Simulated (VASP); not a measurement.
A 63-atom supercell of ZnS (zinc blende) holds S vacancy in charge state +0. It is relaxed twice, with the total moment held at 0 and at 2 μB. Calculation: PBE GGA, VASP's PBE PAW potentials (set 64) (plane waves; VASP 6.6.1). Settings: PREC = Normal, LREAL = Auto, ISYM = 0, EDIFF = 1E-5, 400 eV cut-off, 1×1×1 Γ-centred mesh, Gaussian smearing of 0.050 eV, potentials Zn S.

The supercell is sampled at Γ alone, which is coarse: total energies, pressure and levels can be off, energies of defects by several tenths of an eV.

Problem. Which spin state lies lower, and by how much?

Solution. The state with 0 μB lies lower, by 1.45 eV.

The cell is a supercell with a defect, built from ZnS (zinc blende).
